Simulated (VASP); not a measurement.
# SnI2 (Fm-3m) in VASP: settings compared, part 2 of 2

VASP 6.6.1. The steps go on from the part before.

**3. Single point, HSE06**

Contents of POSCAR:

```
SnI2
1.0
    0.0000000000      3.9144023984      3.9144023984
    3.9144023984      0.0000000000      3.9144023984
    3.9144023984      3.9144023984      0.0000000000
Sn I
1 2
Direct
    0.0000000000      0.0000000000      0.0000000000
    0.2500000000      0.2500000000      0.2500000000
    0.7500000000      0.7500000000      0.7500000000
```

Contents of INCAR.step1:

```
  ALGO = Normal
  EDIFF = 1E-5
  ENCUT = 520
  GGA = PE
  ISIF = 2
  ISMEAR = 0
  LASPH = True
  LCHARG = False
  LREAL = False
  LWAVE = True
  NBANDS = 21
  NELM = 100
  PREC = Accurate
  SIGMA = 0.01
```

Contents of INCAR.step2:

```
  ALGO = Normal
  EDIFF = 1E-6
  ENCUT = 520
  GGA = PE
  HFSCREEN = 0.2079
  ISIF = 2
  ISMEAR = 0
  ISTART = 1
  LASPH = True
  LCHARG = False
  LHFCALC = True
  LREAL = False
  LWAVE = False
  NBANDS = 21
  NELM = 100
  PREC = Accurate
  PRECFOCK = Normal
  SIGMA = 0.01
```

Contents of KPOINTS:

```
k-points
0
Gamma
  4 4 4
```

Potentials or basis: VASP PAW PBE potentials, release 64 (Sn_d, I).

Run with:

```console
cat potpaw_PBE.64/Sn_d/POTCAR potpaw_PBE.64/I/POTCAR > POTCAR
cp INCAR.step1 INCAR
mpirun -np 1 vasp_std > vasp.out
cp INCAR.step2 INCAR
mpirun -np 1 vasp_std > vasp.out
```

OUTCAR:

```text
EDIFF = 1E-6
   ENCUT = 520
   GGA = PE
   HFSCREEN = 0.2079
   ISIF = 2
   ISMEAR = 0
   ISTART = 1
   LASPH = True
   LHFCALC = True
   LREAL = False
   NELM = 100
   PREC = Accurate
   PRECFOCK = Normal

 ion  position               nearest neighbor table
   1  0.000  0.000  0.000-   3 3.39   3 3.39   3 3.39   2 3.39   3 3.39   2 3.39   2 3.39   2 3.39

   2  0.250  0.250  0.250-   1 3.39   1 3.39   1 3.39   1 3.39
   3  0.750  0.750  0.750-   1 3.39   1 3.39   1 3.39   1 3.39

  LATTYP: Found a face centered cubic cell.
 ALAT       =     7.8288047968

  Lattice vectors:

 A1 = (   0.0000000000,   3.9144023984,   3.9144023984)
 A2 = (   3.9144023984,   0.0000000000,   3.9144023984)
 A3 = (   3.9144023984,   3.9144023984,   0.0000000000)

Analysis of symmetry for initial positions (statically):
=====================================================================
 Subroutine PRICEL returns:
 Original cell was already a primitive cell.

 Routine SETGRP: Setting up the symmetry group for a
 face centered cubic supercell.

 Subroutine GETGRP returns: Found 48 space group operations
 (whereof 48 operations were pure point group operations)
 out of a pool of 48 trial point group operations.

The static configuration has the point symmetry O_h .

Analysis of symmetry for dynamics (positions and initial velocities):
=====================================================================
 Subroutine PRICEL returns:
 Original cell was already a primitive cell.

 Routine SETGRP: Setting up the symmetry group for a
 face centered cubic supercell.

 Subroutine GETGRP returns: Found 48 space group operations
 (whereof 48 operations were pure point group operations)
[... 107 lines left out ...]
     AMIX_MAG =   1.60;   BMIX_MAG =  1.00
  volume/ion in A,a.u.               =      39.99       269.84
  Fermi-wavevector in a.u.,A,eV,Ry     =   1.007980  1.904807 13.823849  1.016024
  Thomas-Fermi vector in A             =   2.140819
   LORBIT       =      0    0 simple, 1 ext, 2 COOP (PROOUT), +10 PAW based schemes
   GGA     = PE    functional components
   LHFCALC =     T    Hartree Fock is set to
   PRECFOCK=normal    Normal, Fast or Accurate (Low or Medium for compatibility)
   ENCUT4O =  -1.0   cutoff for four orbital integrals eV
   NKREDX  =     1    reduce k-point grid by
   NKREDY  =     1    reduce k-point grid by
   NKREDZ  =     1    reduce k-point grid by
   AEXX    =    0.2500 exact exchange contribution
   HFSCREEN=    0.2079 screening length (either q_TF or 0.3 A-1)
   HFSCREENC=   0.2079 screening length for correlation (either q_TF or 0.3 A-1)
   ENCUTFOCK=  -1.0 apply spherical cutoff to Coloumb kernel
   IVDW    =     0    specifies the selected vdW correction
   LEPSILON=     F    determine dielectric tensor
   LRPA    =     F    only Hartree local field effects (RPA)
 non-spin polarized calculation
 Gauss-broadening in eV      SIGMA  =   0.01
  energy-cutoff  :      520.00
  volume of cell :      119.96
 maximum number of plane-waves:      3250
 NGX is ok and might be reduce to    42
  NGX = 32; NGY = 32; NGZ = 32

 number of electron      28.0000007 magnetization

 Free energy of the ion-electron system (eV)
  ---------------------------------------------------
  ext. energy  EPLUGINS =         0.00000000
  ---------------------------------------------------
  free energy    TOTEN  =        -9.76663028 eV

  energy without entropy =       -9.76663028  energy(sigma->0) =       -9.76663028

 E-fermi :   2.8861     XC(G=0):  -6.9047

 val. band max:        2.7561122040   @ k =   0.5000   0.5000   0.0000
 cond. band min:       4.8951805074   @ k =   0.2500   0.2500   0.0000
 fundamental gap:      2.1390683034
 Fermi energy:         2.8860524727

 k-point     1 :       0.0000    0.0000    0.0000
  band No.  band energies     occupation
      1     -20.6756      2.00000
      2     -20.6756      2.00000
      3     -20.6756      2.00000
      4     -20.6739      2.00000
      5     -20.6739      2.00000
      6     -10.7703      2.00000
[... 181 lines left out ...]
     20      11.2269      0.00000
     21      11.5303      0.00000

------------------------ aborting loop because EDIFF is reached ----------------------------------------

  FORCE on cell =-STRESS in cart. coord.  units (eV):
  Direction    XX          YY          ZZ          XY          YZ          ZX
  --------------------------------------------------------------------------------------
  -------------------------------------------------------------------------------------
  Total       -0.2139585     -0.2139585     -0.2139585     -0.0000000      0.0000000     -0.0000000
  in kB       -2.8576806     -2.8576806     -2.8576806     -0.0000000      0.0000000     -0.0000000
  external PRESSURE =      -2.8576806 kB  Pullay stress =       0.0000000 kB

 VOLUME and BASIS-vectors are now :
 -----------------------------------------------------------------------------
  energy-cutoff  :      520.00
  volume of cell :      119.96
      direct lattice vectors                 reciprocal lattice vectors
     0.000000000  3.914402398  3.914402398    -0.127733419  0.127733419  0.127733419
     3.914402398  0.000000000  3.914402398     0.127733419 -0.127733419  0.127733419
     3.914402398  3.914402398  0.000000000     0.127733419  0.127733419 -0.127733419

 POSITION                                       TOTAL-FORCE (eV/Angst)
 -----------------------------------------------------------------------------------
      0.00000      0.00000      0.00000         0.000000     -0.000000      0.000000
      1.95720      1.95720      1.95720         0.000000      0.000000      0.000000
      5.87160      5.87160      5.87160        -0.000000     -0.000000     -0.000000
 -----------------------------------------------------------------------------------
    total drift:                                0.000001     -0.000000      0.000001

  FREE ENERGIE OF THE ION-ELECTRON SYSTEM (eV)
  ---------------------------------------------------
  free  energy   TOTEN  =        -9.7666302770 eV

  energy  without entropy=       -9.7666302770  energy(sigma->0) =       -9.76663028
```

OUTCAR.step1:

```text
EDIFF = 1E-5
   ENCUT = 520
   GGA = PE
   ISIF = 2
[... 401 lines left out ...]
      0.00000      0.00000      0.00000         0.000000     -0.000000     -0.000000
      1.95720      1.95720      1.95720        -0.000000     -0.000000     -0.000000
      5.87160      5.87160      5.87160         0.000000      0.000000      0.000000
 -----------------------------------------------------------------------------------
    total drift:                               -0.000000      0.000000      0.000000

  FREE ENERGIE OF THE ION-ELECTRON SYSTEM (eV)
  ---------------------------------------------------
  free  energy   TOTEN  =        -8.0295519568 eV

  energy  without entropy=       -8.0295519568  energy(sigma->0) =       -8.02955196
```

It took 65 min on 1 thread of AMD EPYC, shared host; peak memory 0.36 GiB.

Results:

- Free energy: -9.7666 eV
- Pressure: -0.3 GPa
- Band gap on the k mesh: 2.14 eV, indirect (least direct gap 2.47 eV)

Caveat: the PAW data sets were made with another functional, which shifts forces and pressure a little; spin-orbit coupling is left out, which moves the levels of the heavy elements.

**4. Single point, r2SCAN**

POSCAR is that of step 3.

Contents of INCAR.step1:

```
SYSTEM = SnI2
ALGO     = Normal         ! electronic algorithm
EDIFF    = 1E-4           ! SCF threshold, eV
ENCUT    = 520            ! plane-wave cutoff, eV
GGA      = PE             ! functional
ISMEAR   = 0              ! smearing method
LASPH    = .TRUE.         ! aspherical terms in the spheres
LCHARG   = .FALSE.        ! write CHGCAR
LREAL    = .FALSE.        ! projectors in reciprocal space
LWAVE    = .TRUE.         ! write WAVECAR
NBANDS   = 21             ! bands
NELM     = 100            ! most SCF steps
PREC     = Accurate       ! precision mode
SIGMA    = 0.01           ! smearing width, eV
```

Contents of INCAR.step2:

```
SYSTEM = SnI2
ALGO     = Normal         ! electronic algorithm
EDIFF    = 1E-6           ! SCF threshold, eV
ENCUT    = 520            ! plane-wave cutoff, eV
ISIF     = 2              ! what is computed and relaxed
ISMEAR   = 0              ! smearing method
ISTART   = 1            
LASPH    = .TRUE.         ! aspherical terms in the spheres
LCHARG   = .TRUE.         ! write CHGCAR
LELF     = .TRUE.         ! ELF
LMIXTAU  = .TRUE.       
LREAL    = .FALSE.        ! projectors in reciprocal space
LVHAR    = .TRUE.       
LWAVE    = .FALSE.        ! write WAVECAR
METAGGA  = R2SCAN         ! meta-GGA
NBANDS   = 21             ! bands
NELM     = 100            ! most SCF steps
PREC     = Accurate       ! precision mode
SIGMA    = 0.01           ! smearing width, eV
```

Contents of KPOINTS:

```
k-points
0
G
  5 5 5
  0 0 0
```

Run with:

```console
cat potpaw_PBE.64/Sn_d/POTCAR potpaw_PBE.64/I/POTCAR > POTCAR
cp INCAR.step1 INCAR
mpirun -np 1 vasp_std > vasp.out
cp INCAR.step2 INCAR
mpirun -np 1 vasp_std > vasp.out
```

Wall time 5.4 min (1 thread of AMD EPYC, shared host); peak memory 0.25 GiB.

It converged, with:

```yaml
Free_energy: -74.9680 eV
Pressure: 0.0 GPa
Band_gap_on_the_k_mesh: 1.83 eV, indirect (least direct gap 2.31 eV)
```

Levels at points of the mesh, in eV from the valence-band top:
```
           k point  band 12  band 13  band 14  band 15  band 16  band 17
(0.00, 0.00, 0.00)    -1.26    -1.26    -1.26     2.09     2.09     2.09
```

Caveat: the PAW data sets were made with another functional, which shifts forces and pressure a little; spin-orbit coupling is left out, which moves the levels of the heavy elements. A k mesh can miss the band edges.

**5. The runs side by side**

```tsv
level	k mesh	grid for exact exchange (PRECFOCK)	screening parameter	gap on the mesh (eV)	pressure (GPa)
r2SCAN	4 × 4 × 4	-	-	1.75	0.0
HSE06	4 × 4 × 4	Normal	0.2079 1/Å	2.14	-0.3
r2SCAN	5 × 5 × 5	-	-	1.83	0.0
```

Alike in all rows: task single point; potentials or basis VASP PAW PBE potentials, release 64 (Sn_d, I); no spin polarisation; cell as given; cutoff (eV) 520; smearing gaussian 0.01 eV.

On the cell as given the gap runs from 1.75 eV (r2SCAN) to 2.14 eV (HSE06); the meshes differ, which moves gaps too.

Caveats: the PAW data sets were made with another functional, which shifts forces and pressure a little; spin-orbit coupling is left out, which moves the levels of the heavy elements.

Absolute energies hang on the potentials; compare differences alone.
